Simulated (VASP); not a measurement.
Level of theory: r2SCAN meta-GGA, VASP's PBE PAW potentials (set 64) (plane waves; VASP 6.6.1).

VASP ran on this input.

File KPOINTS:
```
Automatic
0
Gamma
14 14 14
0 0 0
```

### INCAR
```
SYSTEM = TiN
NELM = 100   ! most electronic steps
ENCUT = 600   ! plane-wave cut-off (eV)
METAGGA = R2SCAN
LWAVE = .FALSE.
ALGO = Normal   ! blocked Davidson
LASPH = .TRUE.
PREC = Accurate
ISIF = 2   ! forces and stress, cell fixed
ISMEAR = 1   ! Methfessel-Paxton
EDIFF = 1E-7   ! SCF stop (eV)
LMIXTAU = .TRUE.
SIGMA = 0.1
LCHARG = .FALSE.
LMAXMIX = 4   ! l cut-off of mixed one-centre charges
LREAL = .FALSE.   ! projection in real space or not
```

POSCAR:
```
TiN
3.0586830
  0.0000000000   0.6931087661   0.7208331167
  0.6931087661   0.0000000000   0.7208331167
  0.6931087661   0.6931087661   0.0000000000
Ti N
1 1
Cartesian
  0.0000000000   0.0000000000   0.0000000000
  0.6931087661   0.6931087661   0.7208331167
```

POTCAR, in this order: Ti_sv N (PBE.64 set). Program: vasp_std.

Output of the run:

OSZICAR:
```
       N       E                     dE             d eps       ncg     rms          rms(c)
DAV:   1     0.148491676940E+03    0.14849E+03   -0.99564E+03  5864   0.188E+03
DAV:   2    -0.207355876970E+02   -0.16923E+03   -0.16254E+03  6100   0.456E+02
DAV:   3    -0.350840278300E+02   -0.14348E+02   -0.14006E+02  7272   0.131E+02
DAV:   4    -0.358561960184E+02   -0.77217E+00   -0.76445E+00  8276   0.283E+01
DAV:   5    -0.358798789082E+02   -0.23683E-01   -0.23641E-01  7500   0.438E+00    0.184E+01
DAV:   6    -0.253867060696E+02    0.10493E+02   -0.27772E+01  8392   0.854E+01    0.445E+00
DAV:   7    -0.259833905844E+02   -0.59668E+00   -0.23817E+00  6980   0.214E+01    0.400E+00
DAV:   8    -0.259387927892E+02    0.44598E-01   -0.28318E-01  6540   0.727E+00    0.170E+00
DAV:   9    -0.259503152808E+02   -0.11522E-01   -0.95786E-02  7164   0.350E+00    0.789E-01
DAV:  10    -0.259478776490E+02    0.24376E-02   -0.62924E-02  5892   0.322E+00    0.348E-01
DAV:  11    -0.259630651637E+02   -0.15188E-01   -0.20205E-02  6224   0.169E+00    0.139E-01
DAV:  12    -0.259641451512E+02   -0.10800E-02   -0.56893E-03  8972   0.656E-01    0.111E-01
DAV:  13    -0.259639194560E+02    0.22570E-03   -0.23573E-04  6388   0.178E-01    0.751E-02
DAV:  14    -0.259638602572E+02    0.59199E-04   -0.25980E-04  6812   0.197E-01    0.149E-02
DAV:  15    -0.259638187356E+02    0.41522E-04   -0.94683E-06  6796   0.430E-02    0.783E-03
DAV:  16    -0.259638382373E+02   -0.19502E-04   -0.97880E-06  7060   0.334E-02    0.211E-03
DAV:  17    -0.259638202046E+02    0.18033E-04   -0.95298E-07  6008   0.154E-02    0.250E-03
DAV:  18    -0.259638241905E+02   -0.39859E-05   -0.36072E-07  6032   0.927E-03    0.128E-03
DAV:  19    -0.259638206295E+02    0.35610E-05   -0.66375E-08  3012   0.417E-03    0.540E-04
DAV:  20    -0.259638212919E+02   -0.66244E-06   -0.23753E-08  2964   0.185E-03    0.148E-04
DAV:  21    -0.259638211616E+02    0.13031E-06   -0.69633E-09  2960   0.837E-04    0.408E-05
DAV:  22    -0.259638211970E+02   -0.35351E-07   -0.24499E-09  2960   0.498E-04
   1 F= -.25963821E+02 E0= -.25963754E+02  d E =-.202313E-03
```

OUTCAR:
```
------------------------ aborting loop because EDIFF is reached ----------------------------------------
  FORCE on cell =-STRESS in cart. coord.  units (eV):
  Direction    XX          YY          ZZ          XY          YZ          ZX
  --------------------------------------------------------------------------------------
  Total       -0.5972972     -0.5972972     -2.4078536      0.0000000     -0.0000000      0.0000000
  in kB      -48.2869898    -48.2869898   -194.6568756      0.0000000     -0.0000000      0.0000000
  external PRESSURE =     -97.0769517 kB  Pullay stress =       0.0000000 kB
  volume of cell :       19.82
      direct lattice vectors                 reciprocal lattice vectors
     0.000000000  2.120000000  2.204800000    -0.235849057  0.235849057  0.226777939
     2.120000000  0.000000000  2.204800000     0.235849057 -0.235849057  0.226777939
     2.120000000  2.120000000  0.000000000     0.235849057  0.235849057 -0.226777939
 POSITION                                       TOTAL-FORCE (eV/Angst)
 -----------------------------------------------------------------------------------
      0.00000      0.00000      0.00000         0.000000      0.000000      0.000000
      2.12000      2.12000      2.20480        -0.000000     -0.000000     -0.000000
 -----------------------------------------------------------------------------------
    total drift:                                0.000000     -0.000000     -0.000000
  FREE ENERGIE OF THE ION-ELECTRON SYSTEM (eV)
  ---------------------------------------------------
  free  energy   TOTEN  =       -25.9638211970 eV

  energy  without entropy=      -25.9636188844  energy(sigma->0) =      -25.96375376
```
(Selected blocks of OUTCAR.)

The compound is TiN in the rock salt structure. This cell was strained or had an atom moved on purpose. The electron count is odd and the run is not spin-polarised, which forces a metal.
